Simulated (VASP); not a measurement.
Method: optB88-vdW, VASP's PBE PAW potentials (set 64) (plane waves; VASP 6.6.1).

The input files of a VASP run:

**POSCAR**
```
Al
1
    0.0000000000     2.0250000000     2.0250000000
    2.0250000000     0.0000000000     2.0250000000
    2.0250000000     2.0250000000     0.0000000000
Al
1
Direct
  0.0000000000   0.0000000000   0.0000000000
```

### INCAR
```
SYSTEM = Al
PREC = Accurate; ENCUT = 520; LREAL = .FALSE.
LASPH = .TRUE.
EDIFF = 1E-6; NELM = 100; ALGO = Normal
ISMEAR = 1; SIGMA = 0.1
GGA = BO; LUSE_VDW = .TRUE.; AGGAC = 0.0
PARAM1 = 0.1833333333; PARAM2 = 0.22
IBRION = 2; NSW = 60; ISIF = 3
EDIFFG = -0.01
LWAVE = .FALSE.; LCHARG = .FALSE.
```

File KPOINTS:
```
Automatic mesh
0
G
14 14 14
```

POTCAR, in this order: Al (PBE.64 set). Program: vasp_std.

What VASP printed:

OSZICAR:
```
       N       E                     dE             d eps       ncg     rms          rms(c)
DAV:   1    -0.112044343700E+00   -0.11204E+00   -0.90205E+02  1080   0.335E+02
DAV:   2    -0.222934707346E+01   -0.21173E+01   -0.20333E+01  1350   0.319E+01
DAV:   3    -0.224803237051E+01   -0.18685E-01   -0.18442E-01  1420   0.340E+00
DAV:   4    -0.224811029223E+01   -0.77922E-04   -0.77467E-04  1385   0.191E-01
DAV:   5    -0.224811079818E+01   -0.50595E-06   -0.50645E-06  1425   0.140E-02    0.946E-01
DAV:   6    -0.224582087400E+01    0.22899E-02   -0.20745E-03  1220   0.404E-01    0.585E-01
DAV:   7    -0.224488043078E+01    0.94044E-03   -0.63158E-03  1195   0.748E-01    0.980E-02
DAV:   8    -0.224493520359E+01   -0.54773E-04   -0.10668E-04  1510   0.924E-02    0.215E-02
DAV:   9    -0.224493667795E+01   -0.14744E-05   -0.16373E-06  1335   0.133E-02    0.355E-03
DAV:  10    -0.224493649746E+01    0.18049E-06   -0.51917E-08   745   0.242E-03
   1 F= -.22449365E+01 E0= -.22449468E+01  d E =-.224494E+01
```

File OUTCAR:
```
------------------------ aborting loop because EDIFF is reached ----------------------------------------
  FORCE on cell =-STRESS in cart. coord.  units (eV):
  Direction    XX          YY          ZZ          XY          YZ          ZX
  --------------------------------------------------------------------------------------
  Total       -0.0081049     -0.0081049     -0.0081049      0.0000000      0.0000000      0.0000000
  in kB       -0.7819079     -0.7819079     -0.7819079      0.0000000      0.0000000      0.0000000
  external PRESSURE =      -0.7819079 kB  Pullay stress =       0.0000000 kB
  volume of cell :       16.61
      direct lattice vectors                 reciprocal lattice vectors
     0.000000000  2.025000000  2.025000000    -0.246913580  0.246913580  0.246913580
     2.025000000  0.000000000  2.025000000     0.246913580 -0.246913580  0.246913580
     2.025000000  2.025000000  0.000000000     0.246913580  0.246913580 -0.246913580
 POSITION                                       TOTAL-FORCE (eV/Angst)
 -----------------------------------------------------------------------------------
      0.00000      0.00000      0.00000        -0.000000      0.000000     -0.000000
 -----------------------------------------------------------------------------------
    total drift:                               -0.000000      0.000000     -0.000000
  FREE ENERGIE OF THE ION-ELECTRON SYSTEM (eV)
  ---------------------------------------------------
  free  energy   TOTEN  =        -2.2449364975 eV

  energy  without entropy=       -2.2449672953  energy(sigma->0) =       -2.24494676

 reached required accuracy - stopping structural energy minimisation
```
(Selected blocks of OUTCAR.)

OUTCAR:
```
 val. band max:        7.8422650153   @ k =  -0.3571   0.4286   0.2143

 cond. band min:       7.8561189737   @ k =  -0.2857   0.5000   0.2143


 Fermi energy:         7.8551686300

 k-point     1 :       0.0000    0.0000    0.0000
  band No.  band energies     occupation
      1      -3.1858      2.00000
      2      20.4399      0.00000
      3      20.4399      0.00000
      4      20.4399      0.00000
      5      21.7865      0.00000

 k-point     2 :       0.0714    0.0000    0.0000
  band No.  band energies     occupation
      1      -3.0479      2.00000
      2      18.2912      0.00000
      3      19.9560      0.00000
      4      19.9560      0.00000
      5      22.4787      0.00000

 k-point     3 :       0.1429    0.0000    0.0000
  band No.  band energies     occupation
      1      -2.6352      2.00000
      2      15.4260      0.00000
      3      19.3109      0.00000
      4      19.3109      0.00000
      5      22.4617      0.00000

 k-point     4 :       0.2143    0.0000    0.0000
  band No.  band energies     occupation
      1      -1.9498      2.00000
      2      12.6346      0.00000
      3      18.8411      0.00000
      4      18.8411      0.00000
      5      22.2646      0.00000

 k-point     5 :       0.2857    0.0000    0.0000
  band No.  band energies     occupation
      1      -0.9958      2.00000
      2      10.0112      0.00000
      3      18.5886      0.00000
      4      18.5886      0.00000
      5      21.8978      0.00000

 k-point     6 :       0.3571    0.0000    0.0000
  band No.  band energies     occupation
      1       0.2217      2.00000
      2       7.5905      2.00117
      3      18.5624      0.00000
      4      18.5624      0.00000
      5      20.7925      0.00000

 k-point     7 :       0.4286    0.0000    0.0000
  band No.  band energies     occupation
      1       1.6964      2.00000
      2       5.3907      2.00000
      3      18.7625      0.00000
...
```

The compound is Al in the fcc structure. The relaxation, cell included, met its criterion at the first step, so the cell stayed at the starting one. Al is a metal: the small gap between the printed band edges comes from the finite k-mesh.
